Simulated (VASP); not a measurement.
Level: PBE GGA, VASP's PBE PAW potentials (set 64) (plane waves; VASP).

A VASP calculation is set up with these files.

KPOINTS:
```
Automatic mesh
0
Gamma
4 3 4
0 0 0
```

INCAR:
```
SYSTEM = GdScO3
PREC = Accurate; ENCUT = 400; LREAL = Auto
LASPH = .True.
EDIFF = 1E-6; NELM = 100; ALGO = Normal
LMAXMIX = 6
ISMEAR = 0; SIGMA = 0.02
GGA = PE
ISPIN = 2
ISIF = 2
LWAVE = .False.; LCHARG = .False.; LORBIT = 11
```

**POSCAR**
```
GdScO3
1.0
  5.8143480000   0.0000000000   0.0000000000
  0.0000000000   8.0421860000   0.0000000000
  0.0000000000   0.0000000000   5.5451830000
Gd Sc O
4 4 12
direct
  0.0603400000   0.7500000000   0.9811400000
  0.9396600000   0.2500000000   0.0188600000
  0.4396600000   0.2500000000   0.4811400000
  0.5603400000   0.7500000000   0.5188600000
  0.5000000000   0.5000000000   0.0000000000
  0.0000000000   0.5000000000   0.5000000000
  0.0000000000   0.0000000000   0.5000000000
  0.5000000000   0.0000000000   0.0000000000
  0.3038500000   0.5650200000   0.6935700000
  0.6961500000   0.4349800000   0.3064300000
  0.1961500000   0.4349800000   0.1935700000
  0.8038500000   0.5650200000   0.8064300000
  0.8038500000   0.9349800000   0.8064300000
  0.1961500000   0.0650200000   0.1935700000
  0.6961500000   0.0650200000   0.3064300000
  0.3038500000   0.9349800000   0.6935700000
  0.5516600000   0.2500000000   0.8762900000
  0.4483400000   0.7500000000   0.1237100000
  0.9483400000   0.7500000000   0.3762900000
  0.0516600000   0.2500000000   0.6237100000
```

POTCAR, in this order: Gd Sc_sv O (PBE.64 set). Program: vasp_std. The INCAR's line for the spin-polarised start is left out here; it sets a ferromagnetic order, with 7 μB on each Gd and zero on Sc and O.

**Question.** What will the output report for the number of irreducible k-points (NKPTS), largest plane-wave count, number of space-group operations, FFT grid (NGX, NGY, NGZ)?

**Answer.** 
```json
{
  "number of irreducible k-points (NKPTS)": "18",
  "largest_plane_wave_count": "4744",
  "number_of_space_group_operations": "8",
  "FFT grid (NGX, NGY, NGZ)": "40 × 54 × 36"
}
```

The structure comes from a computed database's GdScO3 entry; how it stands against other phases isn't given here. The cell was not relaxed at this level.
